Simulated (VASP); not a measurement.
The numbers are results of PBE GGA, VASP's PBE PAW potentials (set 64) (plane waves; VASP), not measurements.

VASP ran on this input.

**INCAR**
```
NELM = 100
ISMEAR = 1
BMIX = 0.0001
PREC = Accurate
LCHARG = F
EDIFF = 1E-6
AMIX = 0.2
ENCUT = 400
GGA = PE   ! PBE
ISIF = 2
IMIX = 4
ALGO = Normal
LMAXMIX = 4
LREAL = F   ! projection in real space or not
LASPH = T
LWAVE = F
SYSTEM = As
SIGMA = 0.1   ! width (eV)
```

POSCAR:
```
As
1
    3.7241950000    -1.8363760000     0.0000000000
    3.7241950000     1.8363760000     0.0000000000
    2.7524180000     0.0000000000     3.1656810000
As
2
Direct
  0.2270000000   0.2270000000   0.2270000000
  0.7764260000   0.7764260000   0.7730000000
```

### KPOINTS
```
Automatic mesh
0
G
  11 11 10
0 0 0
```

POTCAR, in this order: As (PBE.64 set). Program: vasp_std.

The resulting files:

**OSZICAR**
```
       N       E                     dE             d eps       ncg     rms          rms(c)
DAV:   1     0.253104562118E+02    0.25310E+02   -0.37781E+03  6064   0.751E+02
DAV:   2    -0.832654991775E+01   -0.33637E+02   -0.32714E+02  9336   0.112E+02
DAV:   3    -0.932144232211E+01   -0.99489E+00   -0.99277E+00  7017   0.233E+01
DAV:   4    -0.932607866486E+01   -0.46363E-02   -0.46356E-02  7534   0.173E+00
DAV:   5    -0.932608959133E+01   -0.10926E-04   -0.10926E-04  6882   0.763E-02    0.342E+00
DAV:   6    -0.931824519447E+01    0.78444E-02   -0.24522E-03  6706   0.367E-01    0.273E+00
DAV:   7    -0.930732232271E+01    0.10923E-01   -0.30562E-02  6417   0.131E+00    0.143E-01
DAV:   8    -0.930701881306E+01    0.30351E-03   -0.11885E-03  6215   0.262E-01    0.519E-02
DAV:   9    -0.930702103822E+01   -0.22252E-05   -0.17244E-04  6917   0.849E-02    0.183E-02
DAV:  10    -0.930702273312E+01   -0.16949E-05   -0.14028E-05  6685   0.266E-02    0.114E-02
DAV:  11    -0.930702434032E+01   -0.16072E-05   -0.47302E-06  6378   0.148E-02    0.427E-03
DAV:  12    -0.930702468803E+01   -0.34770E-06   -0.13757E-06  3491   0.820E-03
   1 F= -.93070247E+01 E0= -.93071124E+01  d E =0.263246E-03
```

**OUTCAR**
```
------------------------ aborting loop because EDIFF is reached ----------------------------------------
  FORCE on cell =-STRESS in cart. coord.  units (eV):
  Direction    XX          YY          ZZ          XY          YZ          ZX
  --------------------------------------------------------------------------------------
  Total        0.6722497      1.7160846      0.9038187      0.0000000      0.0000000      0.2191283
  in kB       24.8742533     63.4977181     33.4426557      0.0000000      0.0000000      8.1080778
  external PRESSURE =      40.6048757 kB  Pullay stress =       0.0000000 kB
  volume of cell :       43.30
      direct lattice vectors                 reciprocal lattice vectors
     3.724195000 -1.836376000  0.000000000     0.134257202 -0.272275395 -0.116730631
     3.724195000  1.836376000  0.000000000     0.134257202  0.272275395 -0.116730631
     2.752418000  0.000000000  3.165681000     0.000000000  0.000000000  0.315887798
 POSITION                                       TOTAL-FORCE (eV/Angst)
 -----------------------------------------------------------------------------------
      2.31558      0.00000      0.71861         0.372794      0.000000      0.134519
      7.91074      0.00000      2.44707        -0.372794      0.000000     -0.134519
 -----------------------------------------------------------------------------------
    total drift:                                0.000003     -0.000000     -0.000000
  FREE ENERGIE OF THE ION-ELECTRON SYSTEM (eV)
  ---------------------------------------------------
  free  energy   TOTEN  =        -9.3070246880 eV

  energy  without entropy=       -9.3072879344  energy(sigma->0) =       -9.30711244
```
(Selected blocks of OUTCAR.)

The crystal is As in a distorted a7 structure: the cell is strained from rhombohedral to monoclinic (C2/m) and the atoms are slightly displaced, so the forces and the uneven stress aren't those of ideal a7 As. The cell was not relaxed at this level. The run is one of a series of settings (AMIX = 0.2, BMIX = 0.0001, IMIX = 4 against the base run), some of them coarse on purpose.
